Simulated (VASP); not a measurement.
These are rev-vdW-DF2, VASP's PBE PAW potentials (set 64) (plane waves; VASP 6.6.1) values and carry that method's errors.

The input files of a VASP run:

File POSCAR:
```
ZrS2
1
    1.8293359195    -3.1685027788     0.0000000000
    1.8293359195     3.1685027788     0.0000000000
    0.0000000000     0.0000000000     5.8251595895
Zr S
1 2
Direct
  0.0000000000   0.0000000000   0.0000000000
  0.3333330000   0.6666670000   0.2501268515
  0.6666670000   0.3333330000   0.7498731485
```

**KPOINTS**
```
Automatic mesh
0
Gamma
7 7 4
0 0 0
```

INCAR:
```
SIGMA  =  0.05
NSW  =  30
LREAL  =  .False.
LCHARG  =  .False.
IBRION  =  2   # conjugate gradients
LWAVE  =  .False.
LASPH  =  .True.   # aspherical one-centre terms
PARAM2  =  0.7114
ENCUT  =  520   # plane-wave cut-off (eV)
EDIFF  =  1E-7   # SCF stop (eV)
ZAB_VDW  =  -1.8867
PREC  =  Accurate
NELM  =  100   # most electronic steps
LUSE_VDW  =  .True.
ISIF  =  4
AGGAC  =  0.0
SYSTEM  =  ZrS2
ISMEAR  =  0   # Gaussian
ALGO  =  Normal   # blocked Davidson
EDIFFG  =  -0.01   # ionic stop
GGA  =  MK
LMAXMIX  =  4
PARAM1  =  0.1234568
```

POTCAR, in this order: Zr_sv S (PBE.64 set). Program: vasp_std.

Output of the run:

OSZICAR:
```
       N       E                     dE             d eps       ncg     rms          rms(c)
DAV:   1     0.183916245510E+03    0.18392E+03   -0.12059E+04   896   0.138E+03
DAV:   2    -0.829169997107E+01   -0.19221E+03   -0.18962E+03  1176   0.314E+02
DAV:   3    -0.185139351915E+02   -0.10222E+02   -0.10207E+02  1536   0.693E+01
DAV:   4    -0.187884680583E+02   -0.27453E+00   -0.27448E+00  1288   0.973E+00
DAV:   5    -0.187949717269E+02   -0.65037E-02   -0.65036E-02  1448   0.127E+00    0.165E+01
DAV:   6    -0.167163306146E+02    0.20786E+01   -0.90806E+00  1064   0.165E+01    0.829E+00
DAV:   7    -0.166616816457E+02    0.54649E-01   -0.62164E-01  1376   0.480E+00    0.389E+00
DAV:   8    -0.166649112734E+02   -0.32296E-02   -0.85277E-02  1240   0.200E+00    0.721E-01
DAV:   9    -0.166652368914E+02   -0.32562E-03   -0.10852E-02  1208   0.736E-01    0.457E-01
DAV:  10    -0.166654565178E+02   -0.21963E-03   -0.15892E-03  1368   0.311E-01    0.170E-01
DAV:  11    -0.166654155078E+02    0.41010E-04   -0.13605E-04  1272   0.825E-02    0.495E-02
DAV:  12    -0.166654279897E+02   -0.12482E-04   -0.36492E-05  1192   0.431E-02    0.229E-02
DAV:  13    -0.166654272220E+02    0.76769E-06   -0.18321E-06  1264   0.763E-03    0.135E-02
DAV:  14    -0.166654270112E+02    0.21074E-06   -0.57012E-07  1280   0.441E-03    0.286E-03
DAV:  15    -0.166654270243E+02   -0.13048E-07   -0.31099E-08   712   0.133E-03
   1 F= -.16665427E+02 E0= -.16665427E+02  d E =-.166654E+02
       N       E                     dE             d eps       ncg     rms          rms(c)
DAV:   1    -0.166654642951E+02   -0.37284E-04   -0.22046E-03   928   0.355E-01    0.301E-02
DAV:   2    -0.166654569733E+02    0.73218E-05   -0.13957E-04  1112   0.708E-02    0.144E-02
DAV:   3    -0.166654546709E+02    0.23024E-05   -0.77865E-06  1176   0.191E-02    0.103E-02
DAV:   4    -0.166654538729E+02    0.79796E-06   -0.12530E-06  1392   0.793E-03    0.447E-03
DAV:   5    -0.166654536848E+02    0.18811E-06   -0.40502E-07  1008   0.478E-03    0.113E-03
DAV:   6    -0.166654536707E+02    0.14054E-07   -0.15228E-08   536   0.107E-03
   2 F= -.16665454E+02 E0= -.16665454E+02  d E =-.266465E-04
```

**OUTCAR**
```
------------------------ aborting loop because EDIFF is reached ----------------------------------------
  FORCE on cell =-STRESS in cart. coord.  units (eV):
  Direction    XX          YY          ZZ          XY          YZ          ZX
  --------------------------------------------------------------------------------------
  Total       -0.0494211     -0.0494211     -0.0433857      0.0000000     -0.0000000      0.0000000
  in kB       -1.1725660     -1.1725660     -1.0293711      0.0000000     -0.0000000      0.0000000
  external PRESSURE =      -1.1248343 kB  Pullay stress =       0.0000000 kB
  volume of cell :       67.53
      direct lattice vectors                 reciprocal lattice vectors
     1.829034530 -3.167980757  0.000000000     0.273368267 -0.157829241 -0.000000000
     1.829034530  3.167980757 -0.000000000     0.273368267  0.157829241  0.000000000
    -0.000000000 -0.000000000  5.827079493     0.000000000  0.000000000  0.171612555
 POSITION                                       TOTAL-FORCE (eV/Angst)
 -----------------------------------------------------------------------------------
      3.65807      0.00000     -0.00000        -0.000000     -0.000000      0.000000
      1.82903      1.05600      1.45838        -0.000000     -0.000000      0.006112
      1.82903     -1.05600      4.36870         0.000000      0.000000     -0.006112
 -----------------------------------------------------------------------------------
    total drift:                                0.000000      0.000000      0.000000
  FREE ENERGIE OF THE ION-ELECTRON SYSTEM (eV)
  ---------------------------------------------------
  free  energy   TOTEN  =       -16.6654536707 eV

  energy  without entropy=      -16.6654536707  energy(sigma->0) =      -16.66545367

 reached required accuracy - stopping structural energy minimisation
```
(Selected blocks of OUTCAR.)

CONTCAR:
```
ZrS2
   1.00000000000000
     1.8290345302691629   -3.1679807573074439    0.0000000000000000
     1.8290345302691629    3.1679807573074439   -0.0000000000000000
    -0.0000000000000000   -0.0000000000000000    5.8270794931806513
  Zr              S
     1     2
Direct
     1.0000000000000000    1.0000000000000000    0.0000000000000000
     0.3333330000000032    0.6666669999999968    0.2502760180430890
     0.6666669999999968    0.3333330000000032    0.7497239819569110
```

The compound is ZrS2 in the 1T layered structure. This run relaxes it. Symmetry was kept, so distortions that lower it aren't found.
